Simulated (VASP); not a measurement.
```yaml
crystal:
  lattice:
    - [2.15044, -3.72467, 0.00000]
    - [2.15044, 3.72467, 0.00000]
    - [0.00000, 0.00000, 7.01297]
  atoms:
    - { symbol: Cd, position: [0.66667, 0.33333, 0.49997] }
    - { symbol: Cd, position: [0.33333, 0.66667, 0.99997] }
    - { symbol: Se, position: [0.66667, 0.33333, 0.87603] }
    - { symbol: Se, position: [0.33333, 0.66667, 0.37603] }
```

The numbers are results of PBEsol GGA, VASP's PBE PAW potentials (set 64) (plane waves; VASP 6.6.1), not measurements. Run with 480 eV cut-off, 12×12×6 Γ-centred mesh, Gaussian smearing of 0.050 eV, potentials Cd Se.

Each row applies one change to this cell, which was relaxed at other settings and keeps the small stress of the first row; at a fixed cut-off the stress holds a Pulay part, so it need not integrate to ΔE exactly. Stress is in GPa, positive when the cell is compressed; gaps are those on the k-mesh, and 0.00 means metallic.

| change | ΔE (meV/atom) | σxx | σyy | σzz | largest shear component, with its sign (GPa) | gap (eV) |
|---|---|---|---|---|---|---|
| none | 0.0 | 0.40 | 0.40 | 0.42 | 0.00 | 0.55 |
| isotropic strain of +0.5 % | -0.1 | -0.38 | -0.38 | -0.36 | 0.00 | 0.51 |
| isotropic strain of -0.5 % with the ions relaxed | 2.2 | 1.23 | 1.23 | 1.28 | 0.00 | 0.58 |
| isotropic strain of +1.0 % | 1.8 | -1.10 | -1.10 | -1.08 | 0.00 | 0.48 |
| isotropic strain of -1.0 % with the ions relaxed | 6.7 | 2.13 | 2.13 | 2.19 | 0.00 | 0.61 |
| isotropic strain of +1.5 % | 5.5 | -1.76 | -1.76 | -1.75 | 0.00 | 0.45 |
| isotropic strain of -1.5 % with the ions relaxed | 13.5 | 3.08 | 3.08 | 3.19 | 0.00 | 0.64 |
| isotropic strain of +2.0 % | 11.1 | -2.38 | -2.38 | -2.36 | 0.00 | 0.42 |
| isotropic strain of -2.0 % with the ions relaxed | 22.8 | 4.12 | 4.12 | 4.25 | 0.00 | 0.67 |
| isotropic strain of +2.5 % | 18.3 | -2.95 | -2.95 | -2.93 | 0.00 | 0.39 |
| isotropic strain of -2.5 % with the ions relaxed | 34.7 | 5.23 | 5.23 | 5.38 | 0.00 | 0.71 |
| isotropic strain of +3.0 % | 27.2 | -3.48 | -3.48 | -3.46 | 0.00 | 0.36 |
| isotropic strain of -3.0 % with the ions relaxed | 49.4 | 6.43 | 6.43 | 6.60 | 0.00 | 0.74 |

Failed runs are left out, and for metals the shear rows, which the mesh's noise covers.

The compound is CdSe in the wurtzite structure.
